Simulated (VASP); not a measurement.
Calculation: RPBE GGA, VASP's PBE PAW potentials (set 64) (plane waves; VASP).

The input files of a VASP run:

**POSCAR**
```
TlCl
1
    4.0391241880     0.0000000000     0.0000000000
    0.0000000000     4.0391241880     0.0000000000
    0.0000000000     0.0000000000     4.0391241880
Tl Cl
1 1
Direct
  0.0000000000   0.0000000000   0.0000000000
  0.5000000000   0.5000000000   0.5000000000
```

### KPOINTS
```
Automatic mesh
0
Gamma
7 7 7
0 0 0
```

**INCAR**
```
ALGO  =  Normal
EDIFF  =  1E-7
ENCUT  =  520
GGA  =  RP
ISIF  =  2
ISMEAR  =  0
LASPH  =  .TRUE.
LCHARG  =  .FALSE.
LMAXMIX  =  4
LREAL  =  .FALSE.
LWAVE  =  .FALSE.
NELM  =  100
PREC  =  Accurate
SIGMA  =  0.05
SYSTEM  =  TlCl
```

POTCAR, in this order: Tl_d Cl (PBE.64 set). Program: vasp_std.

The run wrote:

### OUTCAR
```
 ion  position               nearest neighbor table
   1  0.000  0.000  0.000-
   2  0.500  0.500  0.500-
  LATTYP: Found a simple cubic cell.
 ALAT       =     4.0391241880
 Subroutine PRICEL returns:
 Original cell was already a primitive cell.
 Subroutine GETGRP returns: Found 48 space group operations
The static configuration has the point symmetry O_h .
The dynamic configuration has the point symmetry O_h .
 Subroutine INISYM returns: Found 48 space group operations
 Subroutine IBZKPT returns following result:
 Found     20 irreducible k-points:

 Following reciprocal coordinates:
            Coordinates               Weight
  0.000000  0.000000  0.000000      1.000000
  0.142857  0.000000  0.000000      6.000000
  0.285714  0.000000  0.000000      6.000000
  0.428571  0.000000  0.000000      6.000000
  0.142857  0.142857  0.000000     12.000000
  0.285714  0.142857  0.000000     24.000000
  0.428571  0.142857  0.000000     24.000000
  0.285714  0.285714  0.000000     12.000000
  0.428571  0.285714  0.000000     24.000000
  0.428571  0.428571  0.000000     12.000000
  0.142857  0.142857  0.142857      8.000000
  0.285714  0.142857  0.142857     24.000000
  0.428571  0.142857  0.142857     24.000000
  0.285714  0.285714  0.142857     24.000000
  0.428571  0.285714  0.142857     48.000000
  0.428571  0.428571  0.142857     24.000000
  0.285714  0.285714  0.285714      8.000000
  0.428571  0.285714  0.285714     24.000000
  0.428571  0.428571  0.285714     24.000000
  0.428571  0.428571  0.428571      8.000000
   k-points           NKPTS =     20   k-points in BZ     NKDIM =     20   number of bands    NBANDS=     14
   number of dos      NEDOS =    301   number of ions     NIONS =      2
   total plane-waves  NPLWV =  27000
   dimension x,y,z NGX =    30 NGY =   30 NGZ =   30
...
```

### OSZICAR
```
       N       E                     dE             d eps       ncg     rms          rms(c)
DAV:   1     0.101960707291E+03    0.10196E+03   -0.97880E+03   560   0.123E+03
DAV:   2    -0.113658596373E+01   -0.10310E+03   -0.99923E+02   674   0.246E+02
DAV:   3    -0.605665608391E+01   -0.49201E+01   -0.49049E+01   608   0.487E+01
DAV:   4    -0.609605084252E+01   -0.39395E-01   -0.39390E-01   704   0.535E+00
DAV:   5    -0.609658218166E+01   -0.53134E-03   -0.53134E-03   674   0.600E-01    0.296E+00
DAV:   6    -0.555671353556E+01    0.53987E+00   -0.10059E+00   656   0.547E+00    0.212E+00
DAV:   7    -0.551197378604E+01    0.44740E-01   -0.26872E-01   572   0.250E+00    0.136E+00
DAV:   8    -0.551654696285E+01   -0.45732E-02   -0.46109E-02   620   0.155E+00    0.266E-01
DAV:   9    -0.551587166467E+01    0.67530E-03   -0.54543E-03   692   0.376E-01    0.168E-01
DAV:  10    -0.551670749930E+01   -0.83583E-03   -0.18867E-03   584   0.265E-01    0.645E-02
DAV:  11    -0.551671064419E+01   -0.31449E-05   -0.49321E-05   724   0.527E-02    0.201E-02
DAV:  12    -0.551671575886E+01   -0.51147E-05   -0.16555E-05   614   0.296E-02    0.440E-03
DAV:  13    -0.551671608052E+01   -0.32165E-06   -0.82309E-06   620   0.149E-02    0.280E-03
DAV:  14    -0.551671586670E+01    0.21382E-06   -0.65934E-07   638   0.475E-03    0.511E-04
DAV:  15    -0.551671583374E+01    0.32960E-07   -0.94914E-08   544   0.214E-03
   1 F= -.55167158E+01 E0= -.55167158E+01  d E =-.227717E-16
```

OUTCAR:
```
------------------------ aborting loop because EDIFF is reached ----------------------------------------
  FORCE on cell =-STRESS in cart. coord.  units (eV):
  Direction    XX          YY          ZZ          XY          YZ          ZX
  --------------------------------------------------------------------------------------
  Total       -0.0024547     -0.0024547     -0.0024547      0.0000000      0.0000000     -0.0000000
  in kB       -0.0596828     -0.0596828     -0.0596828      0.0000000      0.0000000     -0.0000000
  external PRESSURE =      -0.0596828 kB  Pullay stress =       0.0000000 kB
  volume of cell :       65.90
      direct lattice vectors                 reciprocal lattice vectors
     4.039124188  0.000000000  0.000000000     0.247578424  0.000000000  0.000000000
     0.000000000  4.039124188  0.000000000     0.000000000  0.247578424  0.000000000
     0.000000000  0.000000000  4.039124188     0.000000000  0.000000000  0.247578424
  FREE ENERGIE OF THE ION-ELECTRON SYSTEM (eV)
  ---------------------------------------------------
  free  energy   TOTEN  =        -5.5167158337 eV

  energy  without entropy=       -5.5167158337  energy(sigma->0) =       -5.51671583
```
(Selected blocks of OUTCAR.)

The compound is TlCl in the CsCl type structure. It was relaxed first, which changed the volume by +16 %.
